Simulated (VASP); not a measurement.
# B4C (Im-3m) in VASP: further runs

The runs below take B4C through single point, with PBE.

All numbers are computed with VASP 6.6.1; they aren't measurements. Logs are shortened: lines on timing, memory, paths and dates and some standing lists are left out, and cuts for length are marked.

## (1) The cell of the first run

The structure is cubic, space group Im-3m (No. 229). The conventional cell has a = 4.653 Å, b = 4.653 Å, c = 4.653 Å, α = 90.00°, β = 90.00°, γ = 90.00°. Within 2.7 Å of B (site symmetry -3m) lie 2 C at 2.01 Å and 6 B at 2.33 Å. Within 2.7 Å of C (site symmetry m-3m) lie 8 B at 2.01 Å.

The cell was generated, and may not be a known phase.

## (2) Single point, PBE

INCAR reads:

```
SYSTEM = B4C
  PREC = Accurate
  ENCUT = 600
  EDIFF = 1E-6
  ISMEAR = 0
  SIGMA = 0.1
  LREAL = .False.
  LASPH = .True.
  NELM = 120
  ALGO = Normal
  ISIF = 2
  LWAVE = .False.
  LCHARG = .True.
  GGA = PE
  LELF = .True.
  LVHAR = .True.
  NBANDS = 16
  GGA_COMPAT = .False.
```

KPOINTS reads:

```
regular mesh
0
Gamma
  6 6 6
  0 0 0
```

POSCAR reads:

```
B4C
1.0
   -2.3266189300      2.3266189300      2.3266189300
    2.3266189300     -2.3266189300      2.3266189300
    2.3266189300      2.3266189300     -2.3266189300
B C
4 1
Direct
    0.5000000000      0.5000000000      0.5000000000
    0.0000000000      0.0000000000      0.5000000000
    0.0000000000      0.5000000000      0.0000000000
    0.5000000000      0.0000000000      0.0000000000
    0.0000000000      0.0000000000      0.0000000000
```

Potentials or basis: VASP PAW PBE potentials, release 64 (B, C).

Run with:

```
$ cat potpaw_PBE.64/B/POTCAR potpaw_PBE.64/C/POTCAR > POTCAR
$ mpirun -np 1 vasp_std > vasp.out
```

OUTCAR:

```text
SYSTEM = B4C
   PREC = Accurate
   ENCUT = 600
   EDIFF = 1E-6
   ISMEAR = 0
   LREAL = .False.
   LASPH = .True.
   NELM = 120
   ISIF = 2
   GGA = PE

 ion  position               nearest neighbor table
   1  0.500  0.500  0.500-   5 2.01   5 2.01
   2  0.000  0.000  0.500-   5 2.01   5 2.01
   3  0.000  0.500  0.000-   5 2.01   5 2.01
   4  0.500  0.000  0.000-   5 2.01   5 2.01
   5  0.000  0.000  0.000-   1 2.01   2 2.01   3 2.01   4 2.01   2 2.01   3 2.01   4 2.01   1 2.01

  LATTYP: Found a body centered cubic cell.
 ALAT       =     4.6532378600

  Lattice vectors:

 A1 = (  -2.3266189300,   2.3266189300,   2.3266189300)
 A2 = (   2.3266189300,  -2.3266189300,   2.3266189300)
 A3 = (   2.3266189300,   2.3266189300,  -2.3266189300)

Analysis of symmetry for initial positions (statically):
=====================================================================
 Subroutine PRICEL returns:
 Original cell was already a primitive cell.

 Routine SETGRP: Setting up the symmetry group for a
 body centered cubic supercell.

 Subroutine GETGRP returns: Found 48 space group operations
 (whereof 48 operations were pure point group operations)
 out of a pool of 48 trial point group operations.

The static configuration has the point symmetry O_h .

Analysis of symmetry for dynamics (positions and initial velocities):
=====================================================================
 Subroutine PRICEL returns:
 Original cell was already a primitive cell.

 Routine SETGRP: Setting up the symmetry group for a
 body centered cubic supercell.

 Subroutine GETGRP returns: Found 48 space group operations
 (whereof 48 operations were pure point group operations)
 out of a pool of 48 trial point group operations.

The dynamic configuration has the point symmetry O_h .

 Subroutine INISYM returns: Found 48 space group operations
 (whereof 48 operations are pure point group operations),
 and found     1 'primitive' translations

----------------------------------------------------------------------------------------

                                     Primitive cell

  volume of cell :      50.3774

  direct lattice vectors                    reciprocal lattice vectors
    -2.326618930  2.326618930  2.326618930     0.000000000  0.214904123  0.214904123
[... 84 lines left out ...]
   LREAL  =      F    real-space projection
   EDIFFG = 0.1E-04   stopping-criterion for IOM
   NSW    =      0    number of steps for IOM
   IBRION =     -1    ionic relax: 0-MD 1-quasi-New 2-CG
   NFREE  =      0    steps in history (QN), initial steepest desc. (CG)
   ISIF   =      2    stress and relaxation
   ISYM   =      2    0-nonsym 1-usesym 2-fastsym
   POTIM  = 0.5000    time-step for ionic-motion
   TEBEG  =    0.0;   TEEND  =   0.0 temperature during run
   PSTRESS=    0.0 pullay stress
   NELECT =      16.0000    total number of electrons
   NUPDOWN=      -1.0000    fix difference up-down
   EMIN   =  10.00;   EMAX   =-10.00  energy-range for DOS
   EFERMI =   0.00;   METHOD = LEGACY
   ISMEAR =     0;   SIGMA  =   0.10  broadening in eV -4-tet -1-fermi 0-gaus
   EFERMI_NEDOS =   21; number of points for ismear=-14 and -15
   IALGO  =     38    algorithm
   IMIX   =      4    mixing-type and parameters
     AMIX     =   0.40;   BMIX     =  1.00
     AMIX_MAG =   1.60;   BMIX_MAG =  1.00
  volume/ion in A,a.u.               =      10.08        67.99
  Fermi-wavevector in a.u.,A,eV,Ry     =   1.116956  2.110742 16.974516  1.247592
  Thomas-Fermi vector in A             =   2.253575
   LORBIT       =      0    0 simple, 1 ext, 2 COOP (PROOUT), +10 PAW based schemes
   GGA     = PE    functional components
   LHFCALC =     F    Hartree Fock is set to
   AEXX    =    0.0000 exact exchange contribution
   IVDW    =     0    specifies the selected vdW correction
   LEPSILON=     F    determine dielectric tensor
   LRPA    =     F    only Hartree local field effects (RPA)
 non-spin polarized calculation
 Gauss-broadening in eV      SIGMA  =   0.10
  energy-cutoff  :      600.00
  volume of cell :       50.38
 maximum number of plane-waves:      1721
   NGX = 17   NGY = 17   NGZ = 17

 number of electron      16.0000000 magnetization

 Free energy of the ion-electron system (eV)
  ---------------------------------------------------
  ext. energy  EPLUGINS =         0.00000000
  ---------------------------------------------------
  free energy    TOTEN  =       -24.89158656 eV

  energy without entropy =      -24.88563471  energy(sigma->0) =      -24.88861063

 E-fermi :   4.2946     XC(G=0): -10.7441

 val. band max:        4.2807034000   @ k =   0.1667   0.0000   0.0000
 cond. band min:       4.3937788312   @ k =   0.3333   0.3333   0.0000
 fundamental gap:      0.1130754312
 Fermi energy:         4.2946439650

 k-point     1 :       0.0000    0.0000    0.0000
  band No.  band energies     occupation
      1     -10.5644      2.00000
      2      -1.8601      2.00000
      3      -1.8601      2.00000
      4      -1.8601      2.00000
      5      -0.0549      2.00000
      6       2.5224      2.00000
[... 281 lines left out ...]
      3      -4.2269      2.00000
      4      -4.2269      2.00000
      5      -1.0770      2.00000
      6      -1.0770      2.00000
[... 8 lines left out ...]
     15      12.5264      0.00000
     16      12.5264      0.00000

------------------------ aborting loop because EDIFF is reached ----------------------------------------

  FORCE on cell =-STRESS in cart. coord.  units (eV):
  Direction    XX          YY          ZZ          XY          YZ          ZX
  --------------------------------------------------------------------------------------
  -------------------------------------------------------------------------------------
  Total      -14.7486446    -14.7486446    -14.7486446      0.0000000     -0.0000000      0.0000000
  in kB     -469.0584115   -469.0584115   -469.0584115      0.0000000     -0.0000000      0.0000000
  external PRESSURE =    -469.0584115 kB  Pullay stress =       0.0000000 kB

 VOLUME and BASIS-vectors are now :
 -----------------------------------------------------------------------------
  energy-cutoff  :      600.00
  volume of cell :       50.38
      direct lattice vectors                 reciprocal lattice vectors
    -2.326618930  2.326618930  2.326618930     0.000000000  0.214904123  0.214904123
     2.326618930 -2.326618930  2.326618930     0.214904123  0.000000000  0.214904123
     2.326618930  2.326618930 -2.326618930     0.214904123  0.214904123  0.000000000

 POSITION                                       TOTAL-FORCE (eV/Angst)
 -----------------------------------------------------------------------------------
      1.16331      1.16331      1.16331         0.000000      0.000000     -0.000000
      1.16331      1.16331     -1.16331        -0.000000     -0.000000      0.000000
      1.16331     -1.16331      1.16331        -0.000000      0.000000      0.000000
     -1.16331      1.16331      1.16331        -0.000000     -0.000000     -0.000000
      0.00000      0.00000      0.00000         0.000000      0.000000      0.000000
 -----------------------------------------------------------------------------------
    total drift:                               -0.000000     -0.000000      0.000000

  FREE ENERGIE OF THE ION-ELECTRON SYSTEM (eV)
  ---------------------------------------------------
  free  energy   TOTEN  =       -24.8915865630 eV

  energy  without entropy=      -24.8856347069  energy(sigma->0) =      -24.88861063
```

It took 12 s on 1 thread of Intel Xeon 8481C, shared host; peak memory 0.17 GiB.

Results:

| Item | Value |
| --- | --- |
| Free energy | -24.8916 eV |
| Pressure | -46.9 GPa |
| Band gap on the k mesh | zero (bands 8 and 9 overlap by 2.63 eV) |

Caveat: the cell stands under tension.

## (3) Single point, PBE, collinear spin

INCAR reads:

```
SYSTEM = B4C
PREC = Accurate
ENCUT = 600
EDIFF = 1E-6
ISMEAR = 0
SIGMA = 0.1
LREAL = .False.
LASPH = .True.
NELM = 200
ALGO = Normal
ISIF = 2
LWAVE = .False.
LCHARG = .False.
ISPIN = 2
MAGMOM = 0 0 0 0 1
LORBIT = 11
GGA = PE
NBANDS = 20
GGA_COMPAT = .False.
```

KPOINTS is that of step 2.

POSCAR is that of step 2.

Potentials or basis: VASP PAW PBE potentials, release 64 (B, C).

Run with:

```
$ cat potpaw_PBE.64/B/POTCAR potpaw_PBE.64/C/POTCAR > POTCAR
$ mpirun -np 1 vasp_std > vasp.out
```

OUTCAR:

```text
SYSTEM = B4C
   PREC = Accurate
   ENCUT = 600
   EDIFF = 1E-6
   ISMEAR = 0
   LREAL = .False.
   LASPH = .True.
   NELM = 200
   ISIF = 2
   ISPIN = 2
   LORBIT = 11
   GGA = PE

 ion  position               nearest neighbor table
   1  0.500  0.500  0.500-   5 2.01   5 2.01
   2  0.000  0.000  0.500-   5 2.01   5 2.01
   3  0.000  0.500  0.000-   5 2.01   5 2.01
   4  0.500  0.000  0.000-   5 2.01   5 2.01
   5  0.000  0.000  0.000-   1 2.01   2 2.01   3 2.01   4 2.01   2 2.01   3 2.01   4 2.01   1 2.01

  LATTYP: Found a body centered cubic cell.
 ALAT       =     4.6532378600

  Lattice vectors:

 A1 = (  -2.3266189300,   2.3266189300,   2.3266189300)
 A2 = (   2.3266189300,  -2.3266189300,   2.3266189300)
 A3 = (   2.3266189300,   2.3266189300,  -2.3266189300)

[... 955 lines left out ...]
 -----------------------------------------------------------------------------------
      1.16331      1.16331      1.16331         0.000000     -0.000000      0.000000
      1.16331      1.16331     -1.16331        -0.000000     -0.000000     -0.000000
      1.16331     -1.16331      1.16331        -0.000000      0.000000      0.000000
     -1.16331      1.16331      1.16331         0.000000      0.000000     -0.000000
      0.00000      0.00000      0.00000        -0.000000      0.000000     -0.000000
 -----------------------------------------------------------------------------------
    total drift:                               -0.000000     -0.000000      0.000000

  FREE ENERGIE OF THE ION-ELECTRON SYSTEM (eV)
  ---------------------------------------------------
  free  energy   TOTEN  =       -24.8915861665 eV

  energy  without entropy=      -24.8856345437  energy(sigma->0) =      -24.88861036

 total charge

# of ion       s       p       d       tot
------------------------------------------
    1        0.658   0.768   0.000   1.425
    2        0.658   0.768   0.000   1.425
    3        0.658   0.768   0.000   1.425
    4        0.658   0.768   0.000   1.425
    5        0.874   1.291   0.000   2.165
--------------------------------------------------
tot          3.505   4.362   0.000   7.867

 magnetization (x)

# of ion       s       p       d       tot
------------------------------------------
    1       -0.000  -0.000   0.000  -0.000
    2       -0.000  -0.000   0.000  -0.000
    3       -0.000  -0.000   0.000  -0.000
    4       -0.000  -0.000   0.000  -0.000
    5       -0.000   0.000   0.000   0.000
--------------------------------------------------
tot         -0.000  -0.000   0.000  -0.000
```

OSZICAR:

```text
N       E                     dE             d eps       ncg     rms          rms(c)
DAV:   1     0.199530006475E+02    0.19953E+02   -0.69089E+03  1280   0.762E+02
DAV:   2    -0.226905348192E+02   -0.42644E+02   -0.38513E+02  1652   0.133E+02
DAV:   3    -0.248126821582E+02   -0.21221E+01   -0.20466E+01  1652   0.221E+01
DAV:   4    -0.248283017257E+02   -0.15620E-01   -0.15594E-01  1488   0.209E+00
DAV:   5    -0.248283779628E+02   -0.76237E-04   -0.76232E-04  1484   0.144E-01    0.418E+00
DAV:   6    -0.248736600320E+02   -0.45282E-01   -0.28872E-01  1492   0.394E+00    0.166E+00
DAV:   7    -0.248864416983E+02   -0.12782E-01   -0.86397E-02  1464   0.141E+00    0.100E+00
DAV:   8    -0.248901380380E+02   -0.36963E-02   -0.22465E-02  1428   0.902E-01    0.388E-01
DAV:   9    -0.248914520988E+02   -0.13141E-02   -0.18003E-03  1440   0.311E-01    0.121E-01
DAV:  10    -0.248915336833E+02   -0.81585E-04   -0.45417E-04  1532   0.113E-01    0.537E-02
DAV:  11    -0.248915710384E+02   -0.37355E-04   -0.74207E-05  1488   0.574E-02    0.268E-02
DAV:  12    -0.248915824927E+02   -0.11454E-04   -0.22470E-05  1400   0.309E-02    0.860E-03
DAV:  13    -0.248915856360E+02   -0.31433E-05   -0.29628E-06  1496   0.125E-02    0.249E-03
DAV:  14    -0.248915861665E+02   -0.53048E-06   -0.27457E-07   768   0.380E-03
   1 F= -.24891586E+02 E0= -.24888610E+02  d E =-.595162E-02  mag=     0.0000
```

stdout:

```text
POSCAR found type information on POSCAR B C
 POSCAR found :  2 types and       5 ions
 scaLAPACK will be used
 LDA part: xc-table for (Slater+PW92), standard interpolation
 POSCAR, INCAR and KPOINTS ok, starting setup
 FFT: planning ... GRIDC
 FFT: planning ... GRID_SOFT
 FFT: planning ... GRID
 WAVECAR not read
 entering main loop
```

Run time: 34 s. Hardware: 1 thread of Intel Xeon 8481C, shared host; peak memory 0.2 GiB.

What came out:

* Free energy: -24.8916 eV
* Pressure: -46.9 GPa
* Band gap on the k mesh: zero (filled and empty bands overlap)
* Net moment: 0.00 μB per cell
* Valence electrons inside the program's atomic spheres: B 1.43; C 2.17

Caveat: the cell stands under tension.

## (4) Single point, PBE

This run uses another cell than the first one, of 6.27 Å³/atom.

INCAR reads:

```
PREC     = Accurate       # precision mode
ENCUT    = 600            # plane-wave cutoff, eV
EDIFF    = 1E-6           # SCF threshold, eV
ISMEAR   = 0              # smearing method
SIGMA    = 0.1            # smearing width, eV
LREAL    = F              # projectors in reciprocal space
LASPH    = T              # aspherical terms in the spheres
NELM     = 120            # most SCF steps
ALGO     = Normal         # electronic algorithm
ISIF     = 2              # what is computed and relaxed
LWAVE    = F              # write WAVECAR
LCHARG   = F              # write CHGCAR
GGA      = PE             # functional
NBANDS   = 16             # bands
GGA_COMPAT= F
```

KPOINTS reads:

```
regular mesh
0
Gamma
  14 14 14
```

Changes to POSCAR since step 3:

```diff
@@ -2,5 +2,5 @@
 1.0
-   -2.3266189300      2.3266189300      2.3266189300
-    2.3266189300     -2.3266189300      2.3266189300
-    2.3266189300      2.3266189300     -2.3266189300
+   -1.9859902549      1.9859902549      1.9859902549
+    1.9859902549     -1.9859902549      1.9859902549
+    1.9859902549      1.9859902549     -1.9859902549
 B C
```

Run with:

```
$ cat potpaw_PBE.64/B/POTCAR potpaw_PBE.64/C/POTCAR > POTCAR
$ mpirun -np 1 vasp_std > vasp.out
```

It took 44 s on 1 thread of Intel Xeon 8481C, shared host; peak memory 0.18 GiB.

The run converged. Its results:

- Free energy: -29.0664 eV
- Pressure: -0.2 GPa
- Band gap on the k mesh: zero (bands 8 and 9 overlap by 2.31 eV)

Levels at points of the mesh, in eV from the Fermi level:
| k point | band 5 | band 6 | band 7 | band 8 | band 9 | band 10 | band 11 | band 12 |
| --- | --- | --- | --- | --- | --- | --- | --- | --- |
| (0.00, 0.00, 0.00) | -4.15 | -3.56 | -3.56 | -3.56 | -0.11 | -0.11 | -0.11 | 5.48 |
| (0.50, 0.00, 0.00) | -7.42 | -5.44 | -2.14 | 0.37 | 0.73 | 2.67 | 3.42 | 5.13 |
| (0.50, 0.50, 0.50) | -9.22 | -9.22 | 0.01 | 0.01 | 0.01 | 4.16 | 4.16 | 4.16 |

## (5) The runs side by side

| spin | cell | k mesh | gap on the mesh (eV) | pressure (GPa) |
| --- | --- | --- | --- | --- |
| off | a = 4.030 Å, angles 109.5°, 5 atoms | 6 × 6 × 6 | none | -46.9 |
| collinear | a = 4.030 Å, angles 109.5°, 5 atoms | 6 × 6 × 6 | none | -46.9 |
| off | a = 3.440 Å, angles 109.5°, 5 atoms | 14 × 14 × 14 | none | -0.2 |

Alike in all rows: task single point; level PBE; potentials or basis VASP PAW PBE potentials, release 64 (B, C); cutoff (eV) 600; smearing gaussian 0.1 eV.

Caveats: the cell stands under tension (at least some runs).

Total energies depend on the potentials used, so only differences within one code and one set of settings carry meaning.

The gap in the log of VASP goes by the Fermi energy; the results here count the filled bands.